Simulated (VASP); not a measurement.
O vacancy in a 72-atom supercell of TiO$_{2}$ (space group P4_2/mnm). The numbers are results of PBE GGA, VASP's PBE PAW potentials (set 64) (plane waves; VASP), not measurements. Run with PREC = Normal, LREAL = Auto, EDIFF = 1E-5, 400 eV cut-off, 1×1×1 Γ-centred mesh, Gaussian smearing of 0.050 eV, potentials Ti O.

The supercell is sampled at Γ alone, which is coarse: total energies, pressure and levels can be off, energies of defects by several tenths of an eV.

The cell is small, and no image-charge or alignment corrections are applied, so charged states are rough. Cells without a magnetic element ran without spin where the electron count is even or the host is a metal, so triplet states are missed.

```
charge q  E(defect, q) − E(host) (eV)
--------  ---------------------------
0                               8.670
-1                             11.925
```

In the host supercell the valence-band maximum lies at 1.606 eV and the gap is 1.62 eV.

Problem. With the elements' solids or diatomic molecules as reservoirs (μ(O) = -4.944 eV), what is the formation energy of the neutral defect?

Solution. E_f = 8.670 + (-4.944) = 3.73 eV. (PBE overbinds O₂, which shifts this value.)

Problem. Where do the levels between neighbouring charge states lie, counted from the valence-band maximum?

Solution. With ε(q/q−1) = E(q−1) − E(q) − E_VBM: ε(0/-1) = 1.65 eV, at or beyond a band edge, where the carrier sits in the host's band. Further states are not part of this set, so this doesn't settle which are stable.

Runs of the series that failed, ran out of time, didn't relax or are held back are left out.

The neutral defect ran without spin polarisation, so its triplet was not tried. The −1 state ran spin-polarised with one unpaired electron.
